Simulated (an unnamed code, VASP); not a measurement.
# InSe: VASP beside the unnamed code, part 2 of 2

Wanted: the spread between two codes on one cell, functional and k mesh. The cell is taken from a series of runs on this material, whose earlier steps may have relaxed, scaled, displaced or heated it; both programs get it as it stands.

VASP 6.6.1 and the unnamed code.

So far: The starting structure; VASP: zone-centre phonons, PBEsol.

### 3. The unnamed code: zone-centre phonons, PBEsol

Level of this step: the unnamed code beside VASP: Kohn-Sham DFT, plane waves, PBEsol (unnamed code).

The unnamed code runs on its PAW soft_1 files.

The same cell, functional and mesh now go to the unnamed code, which takes its cutoff from its data sets.

File input.yaml:

```yaml
crystal:
  lattice:
    - [4.1958903665, 0.0, 0.0]
    - [-2.0979451832, 3.6337476489, 0.0]
    - [0.0, 0.0, 34.09996]
  atoms:
    - { symbol: In, position: [0.3333333333, 0.6666666667, 0.3634236532] }
    - { symbol: In, position: [0.3333333333, 0.6666666667, 0.2817383939] }
    - { symbol: Se, position: [0.6666666667, 0.3333333333, 0.3977194101] }
    - { symbol: Se, position: [0.6666666667, 0.3333333333, 0.247442637] }
  periodic: [true, true, false]
kpoints:
  mp_grid: { grid: [9, 9, 1] }
hamiltonian:
  xc: pbesol
  pseudopotentials: { kind: paw, paw: { folder: soft_1 }, xc_functional: pbe }
scf:
  occupations: { method: fixed }
output:
  eigenvalues: true
phonons:
  method: dfpt
```

On the command line:

```console
> dft run input.yaml --threads 4 --pin off --max-ram 16384MiB --backend cpu --events-out ev --progress --plain --runs-dir out
```

Numbers of over 12 decimals in the logs are rounded to 6 here.

Log:

```text
Warning: crystal.symmetry: narrowed to the stabiliser of the run's FFT grids — unitary ops 12 → 6. A phonons.method: dfpt run fills in the rows of the dynamical matrix that it does not solve by its symmetry operations, which is exact only for operations that map its FFT grids onto themselves: filled in by any other, the frequencies could depend on the order in which like atoms are typed, or, by more than the grids' own error, on where the crystal sits among the grids' points. Excluded: 6 operations. The run can therefore solve more perturbations, solve them on more k-points, or both, and cost more. [rest of the remark cut]
Engine: dft, aarch64-unknown-linux-gnu
Pseudopotentials: kind: paw
Pseudopotential: In, paw, valence charge 13, recommended cutoff 420 eV (normal), soft_1/In.paw
Pseudopotential: Se, paw, valence charge 16, recommended cutoff 420 eV (normal), soft_1/Se.paw
Functional definition: PBEsol
  exchange = pbesol_x
  correlation = pbesol_c
Crystal: 4 atoms, lattice volume = 519.916 Å³
Basis set: ecut = 420 eV, 9971 PW (Γ), exchange–correlation on 60×60×480 points (8 copies of the dense FFT grid, shifted against one another)
Bands: 35, of which v1, the nominal top of the filled ones, is band 29 counted from 1 (28 counted from 0)
Symmetry: 12 space group operations
k-points: 25 of 81 (irreducible under 2 space group operations, time reversal used)
Non-local potential: In, projectors of the file, l = 0: 2, l = 1: 2, l = 2: 2, l = 3: 1
Non-local potential: Se, projectors of the file, l = 0: 2, l = 1: 2, l = 2: 3, l = 3: 1
PAW form: soft (Blöchl's): semilocal exchange-correlation on the pseudo side does not see the compensation charge
PAW frozen core: In, regenerated for the run's functional, and the local potential with it (the file was generated under x = pbe(κ = 0.804, μ = 0.219515), c = pbe(β = 0.066725))
PAW frozen core: Se, regenerated for the run's functional, and the local potential with it (the file was generated under x = pbe(κ = 0.804, μ = 0.219515), c = pbe(β = 0.066725))
PAW one-centre angular grid: In, 590 points (default); XC on 64 Gauss nodes
PAW one-centre angular grid: Se, 590 points (default); XC on 64 Gauss nodes
Initial density: superposition of atomic densities (neutral atoms: chi_scale 0, normalization atom)
Initial wavefunctions: pseudopotential atomic-orbital guess
Functional: x = pbesol(κ = 0.804, μ = 0.123457), c = pbesol(β = 0.046)
SCF iter   1: F=—  HF=-21901.626205 eV  |F-HF|=—  |Δ(HF+E_count)|=         —  Δρ=1.37e-2  dr2=1.83e0  ethr=3.10e-3  ⟨swp⟩=6.7  Hψ=3533  notcnv=0  defer=98
preconditioner: auto → Resta (q_TF=auto, 1.893 Å⁻¹)  ε∞=1.6  [insulator: Δε(μ)=1.046 eV  Ē_g=13.374 eV  n_scr=74 (ndim 8)  ℏωp=10.0 eV  f_vac=0.739  ε∞_Penn≈1.6  vacuum switching on, ρ_ref=1.3e-2 e/Å³]
SCF iter   2: F=—  HF=-21901.196790 eV  |F-HF|=—  |Δ(HF+E_count)|=   4.29e-1  Δρ=6.90e-3  dr2=4.66e-1  ethr=3.10e-3  ⟨swp⟩=4.2  Hψ=1863  notcnv=0  defer=98
SCF iter   3: F=—  HF=-21901.137863 eV  |F-HF|=—  |Δ(HF+E_count)|=   5.89e-2  Δρ=3.71e-3  dr2=1.24e-1  ethr=8.03e-4  ⟨swp⟩=4.4  Hψ=1617  notcnv=0  defer=100
SCF iter   4: F=—  HF=-21901.121888 eV  |F-HF|=—  |Δ(HF+E_count)|=   1.60e-2  Δρ=1.50e-3  dr2=1.26e-2  ethr=2.14e-4  ⟨swp⟩=3.4  Hψ=1481  notcnv=0  defer=100
SCF iter   5: F=—  HF=-21901.120964 eV  |F-HF|=—  |Δ(HF+E_count)|=   9.25e-4  Δρ=3.39e-4  dr2=5.84e-4  ethr=2.18e-5  ⟨swp⟩=2.9  Hψ=1300  notcnv=0  defer=100
SCF iter   6: F=—  HF=-21901.121133 eV  |F-HF|=—  |Δ(HF+E_count)|=   1.70e-4  Δρ=9.14e-5  dr2=3.92e-5  ethr=1.01e-6  ⟨swp⟩=3.6  Hψ=2086  notcnv=0  defer=100
SCF iter   7: F=—  HF=-21901.121138 eV  |F-HF|=—  |Δ(HF+E_count)|=   5.01e-6  Δρ=2.70e-5  dr2=3.08e-6  ethr=6.75e-8  ⟨swp⟩=2.4  Hψ=1423  notcnv=0  defer=100
SCF iter   8: F=—  HF=-21901.121026 eV  |F-HF|=—  |Δ(HF+E_count)|=   1.12e-4  Δρ=5.66e-6  dr2=2.53e-7  ethr=5.31e-9  ⟨swp⟩=3.0  Hψ=1772  notcnv=0  defer=100
SCF iter   9: F=—  HF=-21901.121026 eV  |F-HF|=—  |Δ(HF+E_count)|=   9.75e-8  Δρ=1.91e-6  dr2=1.10e-8  ethr=4.35e-10  ⟨swp⟩=2.9  Hψ=1867  notcnv=0  defer=99
SCF iter  10: F=—  HF=-21901.121026 eV  |F-HF|=—  |Δ(HF+E_count)|=   1.13e-9  Δρ=4.40e-7  dr2=1.01e-9  ethr=1.90e-11  ⟨swp⟩=2.9  Hψ=1557  notcnv=0  defer=99
SCF iter  11: F=—  HF=-21901.121026 eV  |F-HF|=—  |Δ(HF+E_count)|=  5.53e-10  Δρ=1.43e-7  dr2=2.50e-10  ethr=1.00e-12  ⟨swp⟩=25.9  Hψ=8479  notcnv=0
SCF iter  12: F=-21901.121026 eV  HF=-21901.121026 eV  |F-HF|=1.82e-11  |Δ(HF+E_count)|=  1.82e-11  Δρ=4.82e-8  dr2=4.85e-11  ethr=1.00e-12  ⟨swp⟩=8.0  Hψ=4770  notcnv=0
SCF 1 converged in 12 iterations: F = -21901.121026 eV  dr2 = 4.85e-11
  greatest PAW one-centre occupation: 1.000 electrons in one spin orbital (limit 2), on the Se atom at site 3 (counted from 0), in its partial waves of l = 2
DFPT response loops at Γ: preconditioner auto → none (the input reference at scf.mixing.eps_inf says where Resta's filter doesn't serve); β = 0.50; Broyden in place of MSR1
SCF converged after 12 iterations
Free energy (F): -21901.121026 eV
Harris-Foulkes:  -21901.121026 eV  (|F-HF|=1.82e-11)
Internal energy: -21901.121026 eV  (E = F + TS)
E sigma→0 (E₀):  -21901.121026 eV
Fermi energy:    -5.777631 eV
--- Per-component energies (eV) ---
  E_band       = -1637.640010
  E_kinetic    = 655.550057
  E_local      = -128822.026544  (includes V_loc(G=0)·N_el)
  E_nonlocal   = -48.126407
  E_hartree    = 63933.620809
  E_xc         = -450.260419
  E_vxc        = -356.847341  (∫ρ·V_xc dr)
  E_paw        = -12448.753887  (= ΣΔE_a)
  E_vpaw       = -933.430053  (= ΣTr[D̂ρ^β])
  E_aug_tail   = -0.000496  (compensation charges beyond the density's cutoff)
  E_ewald      = 55276.387150
  E_core_change = 2.488711  (= ΣΔE_core)
  E_smearing   = -0.000000  (= −TS)
  E_closure    = -0.000000  (closes the sum)
  Σ components = -21901.121026   (vs F -21901.121026, Δ=0.00e0)
--- Band table (eV; the first three rows and the last of 25) ---
  k-point 0: bands = [... 25 lower, -6.8121, -6.7188, -6.7188, -5.8884, -4.9616, -3.6962, -1.4917 (-1.4917°), -1.4917 (-1.4917°), ... 2 higher]
  k-point 1: bands = [... 25 lower, -7.2092, -6.9484, -6.8370, -5.7776, -4.3585, -3.2120, -1.9699, -1.3380 (-1.3380°), ... 2 higher]
  k-point 2: bands = [... 25 lower, -7.5548, -7.2573, -7.1089, -5.8499, -3.7049, -3.2159, -1.7434, -1.1248 (-1.1248°), ... 2 higher]
  k-point 24: bands = [... 25 lower, -8.2132, -8.0997, -7.3196, -6.3455, -3.0536, -2.8813, -1.9741, -0.9148, ... 2 higher]
  ° read free of the cell's end (the report's vacuum.weakly_bound_levels)
--- Phonons (Γ-DFPT): 8 representative perturbations + reference, on 25 of 81 k-points (Σ response iterations 31) ---
  ASR residual: 1.023e-4 → 0.000e0 eV/Å²; symmetrization residual: 3.168e-5 eV/Å²
  The last average, over the group as it would stand without the narrowing to the FFT grids, took up to 9.323e-6 eV/Å² of the zone centre's force constants
  ASR residual per site (eV/Å²): 2.62e-5 4.64e-6 1.02e-4 8.94e-5
  Γ frequencies (cm⁻¹): 0.00 0.00 0.00 35.95 35.95 100.22 157.03 157.03 161.40 161.40 174.83 206.78
  non-analytic LO–TO correction: not included (Born effective charges unavailable; polar crystals: no LO–TO splitting at Γ)
```

Wall time 2.3 min (4 threads of Arm Neoverse V1, shared host); peak memory 2.1 GiB.

Reading the cycles: dr2 is the Hartree energy of the density residual (eV), the measure of convergence; HF is the Harris–Foulkes estimate of the energy, which meets the free energy F at convergence.

### 4. Differences

Known differences besides the potentials themselves: fixed occupations in the unnamed code, narrow Gaussian smearing in VASP; the unnamed code cuts the interaction across the vacuum, VASP repeats the sheet without a dipole correction; the data sets hold 58 valence electrons in the unnamed code (on its PAW soft_1 files) and 38 in VASP; the cutoff is 420 eV in the unnamed code and 500 eV in VASP; the unnamed code makes its cores anew for this functional, VASP keeps those of its PBE data sets. Total energies have different zeros and are not compared.

Compared:

```csv
quantity,unnamed code,VASP,difference
optical mode 1 to 2 (cm⁻¹),36.0,36.0,0.0
optical mode 3 (cm⁻¹),100.2,100.4,-0.13 %
optical mode 4 to 5 (cm⁻¹),157.0,157.5,-0.27 %
optical mode 6 to 7 (cm⁻¹),161.4,161.8,-0.26 %
optical mode 8 (cm⁻¹),174.8,174.7,+0.07 %
optical mode 9 (cm⁻¹),206.8,207.1,-0.15 %
```

Modes are paired by rising frequency, not by their patterns, so a pair may set unlike modes beside each other; they are those without the splitting of longitudinal modes. Where the cell holds vacuum, a pressure given here is an average over it and none of the material.

### 5. Summary of results

| Quantity | Value |
| --- | --- |
| r.m.s. difference of the optical zone-centre modes, each program's sorted by frequency (zone-centre phonons, PBEsol) | 0.31 cm⁻¹ |

The r.m.s. difference of the optical zone-centre modes, each program's sorted by frequency is 0.31 cm⁻¹ (zone-centre phonons, PBEsol). The data sets hold unlike numbers of valence electrons (58 in the unnamed code and 38 in VASP), so part of the differences may come from the potentials. Such differences can come from data sets, numerical settings and the points named under the comparisons, not from the functional's error against experiment.

[Lines on the potential files, build, host, timing and source positions are cut from VASP's logs without a mark.]

[Logs are printed without paths, hosts, clocks, repeated set-up lines and the standing remarks that a program may print on its own settings, such as how far it seeks lower states.]

[Hosts, paths, dates, database ids (printed as entryN), source tags and the programs' standing remarks are cut or masked in the printed files.]

[VASP runs that did not converge can be left out without a line of their own.]
